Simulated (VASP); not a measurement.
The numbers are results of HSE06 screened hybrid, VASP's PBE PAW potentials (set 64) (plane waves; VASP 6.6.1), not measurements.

VASP ran on this input.

POSCAR:
```
MgZn35O36
9.8646430
  0.4999999184  -0.8660254002   0.0000000000
  0.4999999184   0.8660254002   0.0000000000
  0.0000000000   0.0000000000   1.0730013665
Zn O Mg
35 36 1
Cartesian
  0.1666708283  -0.0962447193   0.2691159703
  0.1665514014   0.0961773442   0.0005503628
  0.1667933179  -0.0961692513   0.8051488542
  0.1667942754   0.0970705547   0.5363989774
  0.3327834597   0.1927695989   0.2692476404
  0.3333155627   0.3850318925   0.0005275843
  0.3340424807   0.1920738493   0.8055479029
  0.3325383429   0.3844985378   0.5363895001
  0.5000204581   0.4810784702   0.2691354884
  0.4999805387   0.6735713933   0.0007878438
  0.5000448561   0.4809623717   0.8051688817
  0.4999016398   0.6734596621   0.5372159231
  0.3333433057  -0.3849237711   0.2690412494
  0.3333242600  -0.1924818090   0.0006928655
  0.3332238530  -0.3847702821   0.8052503905
  0.3339828596  -0.1925837942   0.5365768338
  0.4999024476  -0.0966429959   0.2696099164
  0.5001433431   0.0962223967   0.0010298835
  0.5000239292  -0.0953076734   0.8053713241
  0.6670873451   0.1926279348   0.2697643068
  0.6666855494   0.3848796117   0.0009114574
  0.6660095560   0.1920076560   0.8053754683
  0.6671907064   0.3840463864   0.5366456474
  0.4999563878  -0.6735561390   0.2690437308
  0.4999986115  -0.4811061374   0.0007335397
  0.5001610047  -0.6737386098   0.8052033834
  0.4999414240  -0.4811113417   0.5372731138
  0.6666159166  -0.3848185763   0.2690261740
  0.6666615146  -0.1924731144   0.0007926301
  0.6668444759  -0.3847779438   0.8051137128
  0.6654652242  -0.1921637672   0.5364683212
  0.8332881024  -0.0962361645   0.2691232724
  0.8333579939   0.0962401701   0.0008592683
  0.8331721386  -0.0962529304   0.8052017791
  0.8326759198   0.0968439016   0.5367097185
  0.1665595272  -0.0962130308   0.4724970023
  0.1663789519   0.0961246549   0.2039716427
  0.1666063841  -0.0963114183   1.0087689502
  0.1668835601   0.0962549926   0.7405926880
  0.3339002923   0.1922118104   0.4725568076
  0.3332861640   0.3852288206   0.2039878075
  0.3333318382   0.1924444462   1.0091529955
  0.3333553764   0.3848201341   0.7405785874
  0.4999844082   0.4809483552   0.4724862358
  0.4999599427   0.6735440289   0.2042707886
  0.5000854747   0.4811640635   1.0088060071
  0.5000169183   0.6735448102   0.7408864113
  0.3333616584  -0.3850405821   0.4723069088
  0.3331985939  -0.1925548024   0.2041240501
  0.3333382613  -0.3849578527   1.0088553421
  0.3334353570  -0.1923167368   0.7406769904
  0.4995753681  -0.0949423186   0.4728823080
  0.4999870778   0.0962951799   0.2048444011
  0.5000006657  -0.0962498231   1.0090290781
  0.4999462337   0.0963423899   0.7391481290
  0.6654435098   0.1917739434   0.4730448374
  0.6666811505   0.3849564727   0.2042919657
  0.6667448837   0.1924807559   1.0090292320
  0.6666846062   0.3848312259   0.7406846853
  0.4996508441  -0.6734404571   0.4723264716
  0.4999930028  -0.4811153895   0.2041775376
  0.4999596884  -0.6735245555   1.0088050450
  0.5000582493  -0.4811076347   0.7408199479
  0.6662969448  -0.3846627864   0.4723051524
  0.6666867667  -0.1924142143   0.2041747670
  0.6665851546  -0.3848922503   1.0087061367
  0.6665245231  -0.1923689928   0.7405708099
  0.8331928238  -0.0962832250   0.4724846956
  0.8333810617   0.0961860533   0.2042579829
  0.8333646192  -0.0962603402   1.0088794823
  0.8333605563   0.0962522760   0.7407747548
  0.4994886564   0.0964626390   0.5364463258
```

KPOINTS:
```
Automatic mesh
0
Gamma
1 1 1
0 0 0
```

**INCAR**
```
! general
SYSTEM    =  MgZn35O36
PREC      =  Normal
ENCUT     =  400
LREAL     =  Auto
LASPH     =  .TRUE.   ! aspherical one-centre terms
ISYM      =  0
NELECT    =  636.0

! electronic loop
EDIFF     =  1E-5
NELM      =  50   ! most electronic steps
NELMIN    =  4
ALGO      =  Normal
LMAXMIX   =  4   ! l cut-off of mixed one-centre charges

! smearing
ISMEAR    =  0
SIGMA     =  0.05

! functional
GGA       =  PE
LHFCALC   =  .TRUE.
AEXX      =  0.25
HFSCREEN  =  0.2
PRECFOCK  =  Fast

! ions
ISIF      =  0

! output
LWAVE     =  .FALSE.
LCHARG    =  .FALSE.
```

POTCAR, in this order: Zn O Mg (PBE.64 set). Program: vasp_gam. Read from the step before: WAVECAR.

Output

OUTCAR:
```
 ion  position               nearest neighbor table
   1  0.222  0.111  0.251-  49 2.00  37 2.00  45 2.00  36 2.01
   2  0.111  0.222  0.001-  62 2.00  42 2.00  38 2.00  37 2.01
   3  0.222  0.111  0.750-  51 2.00  39 2.00  47 2.00  38 2.01
   4  0.111  0.223  0.500-  40 2.00  60 2.00  36 2.01  39 2.01  72 3.28
   5  0.221  0.444  0.251-  37 2.00  41 2.00  40 2.01  53 2.01  72 3.25
   6  0.111  0.556  0.000-  42 2.00  66 2.00  46 2.00  41 2.01
   7  0.223  0.445  0.751-  55 2.00  39 2.01  43 2.01  42 2.01  72 3.26
   8  0.111  0.555  0.500-  40 2.00  64 2.00  44 2.01  43 2.01  72 3.28
   9  0.222  0.778  0.251-  57 2.00  41 2.00  45 2.00  44 2.01
  10  0.111  0.889  0.001-  70 2.00  38 2.00  46 2.00  45 2.01
  11  0.222  0.778  0.750-  59 2.00  43 2.00  47 2.00  46 2.01
  12  0.111  0.889  0.501-  36 2.00  44 2.00  68 2.00  47 2.01
  13  0.556  0.111  0.251-  57 2.00  49 2.00  61 2.00  48 2.01
  14  0.444  0.222  0.001-  54 2.00  50 2.00  38 2.00  49 2.01
  15  0.555  0.111  0.750-  59 2.00  51 2.00  63 2.00  50 2.01
  16  0.445  0.223  0.500-  52 2.00  48 2.00  36 2.01  51 2.01  72 3.29
  17  0.556  0.444  0.251-  65 2.00  49 2.00  52 2.01  53 2.01  72 3.25
  18  0.445  0.556  0.001-  58 2.00  54 2.00  42 2.00  53 2.01
  19  0.555  0.445  0.751-  55 2.00  67 2.01  51 2.01  54 2.01  72 3.26
  20  0.556  0.778  0.251-  69 2.00  57 2.00  56 2.01  53 2.01  72 3.25
  21  0.444  0.889  0.001-  58 2.00  50 2.00  46 2.00  57 2.01
  22  0.555  0.777  0.751-  55 2.00  71 2.01  59 2.01  58 2.01  72 3.26
  23  0.445  0.889  0.500-  56 2.00  48 2.00  44 2.01  59 2.01  72 3.28
  24  0.889  0.111  0.251-  37 2.00  69 2.00  61 2.00  60 2.01
  25  0.778  0.222  0.001-  50 2.00  66 2.00  62 2.00  61 2.01
  26  0.889  0.111  0.750-  39 2.00  71 2.00  63 2.00  62 2.01
  27  0.778  0.222  0.501-  64 2.00  48 2.00  60 2.00  63 2.01
  28  0.889  0.444  0.251-  41 2.00  65 2.00  61 2.00  64 2.01
  29  0.778  0.556  0.001-  54 2.00  70 2.00  66 2.00  65 2.01
  30  0.889  0.445  0.750-  67 2.00  43 2.00  63 2.00  66 2.01
  31  0.776  0.555  0.500-  52 2.00  64 2.00  68 2.01  67 2.01  72 3.28
  32  0.889  0.778  0.251-  65 2.00  69 2.00  45 2.00  68 2.01
  33  0.778  0.889  0.001-  58 2.00  62 2.00  70 2.00  69 2.01
  34  0.889  0.778  0.750-  67 2.00  71 2.00  47 2.00  70 2.01
  35  0.777  0.889  0.500-  56 2.00  60 2.00  68 2.01  71 2.01  72 3.29
  36  0.222  0.111  0.440-  12 2.00   1 2.01  16 2.01   4 2.01
  37  0.111  0.222  0.190-  24 2.00   1 2.00   5 2.00   2 2.01
  38  0.222  0.111  0.940-  10 2.00   2 2.00  14 2.00   3 2.01
  39  0.111  0.222  0.690-  26 2.00   3 2.00   7 2.01   4 2.01
...
```

**OSZICAR**
```
       N       E                     dE             d eps       ncg     rms          rms(c)
DAV:   1    -0.411425626414E+03   -0.41143E+03   -0.23392E+01   936   0.430E+01    0.101E+01
DAV:   2    -0.411210851407E+03    0.21478E+00   -0.11234E+01   945   0.146E+01    0.327E+00
DAV:   3    -0.411263649387E+03   -0.52798E-01   -0.97591E-01  1020   0.411E+00    0.199E+00
DAV:   4    -0.411327947045E+03   -0.64298E-01   -0.13329E-01   858   0.964E-01    0.154E+00
DAV:   5    -0.411349462635E+03   -0.21516E-01   -0.10894E-02  1101   0.399E-01    0.966E-01
DAV:   6    -0.411344410334E+03    0.50523E-02   -0.51173E-03   894   0.246E-01    0.572E-01
DAV:   7    -0.411342751200E+03    0.16591E-02   -0.19710E-03   867   0.132E-01    0.329E-01
DAV:   8    -0.411342216492E+03    0.53471E-03   -0.47781E-04   876   0.732E-02    0.188E-01
DAV:   9    -0.411342064872E+03    0.15162E-03   -0.25353E-04   948   0.641E-02    0.109E-01
DAV:  10    -0.411342019228E+03    0.45645E-04   -0.82491E-05   885   0.461E-02    0.637E-02
DAV:  11    -0.411342004003E+03    0.15225E-04   -0.44294E-05   678   0.228E-02    0.376E-02
DAV:  12    -0.411341998577E+03    0.54266E-05   -0.11676E-05   444   0.131E-02
   1 F= -.41134200E+03 E0= -.41134199E+03  d E =-.816848E-05
```

**OUTCAR**
```
------------------------ aborting loop because EDIFF is reached ----------------------------------------
  volume of cell :      892.02
      direct lattice vectors                 reciprocal lattice vectors
     4.932320695 -8.543031402  0.000000000     0.101372159 -0.058527234  0.000000000
     4.932320695  8.543031402  0.000000000     0.101372159  0.058527234  0.000000000
     0.000000000  0.000000000 10.584775419     0.000000000  0.000000000  0.094475316
  FREE ENERGIE OF THE ION-ELECTRON SYSTEM (eV)
  ---------------------------------------------------
  free  energy   TOTEN  =      -411.3419985766 eV

  energy  without entropy=     -411.3419904081  energy(sigma->0) =     -411.34199449

  exchange ACFDT corr.  =         0.00000000  see jH, gK, PRB 81, 115126
```
(Selected blocks of OUTCAR.)

The cell is charged, with a uniform compensating background. The supercell is sampled at Γ alone, which is coarse: total energies, pressure and levels can be off, energies of defects by several tenths of an eV.

The cell is a supercell with a defect, built from ZnO (wurtzite): Mg_Zn, charge +2. The cell's shape comes from a PBE relaxation. The run is not spin-polarised, so no state with unpaired spins was tried.
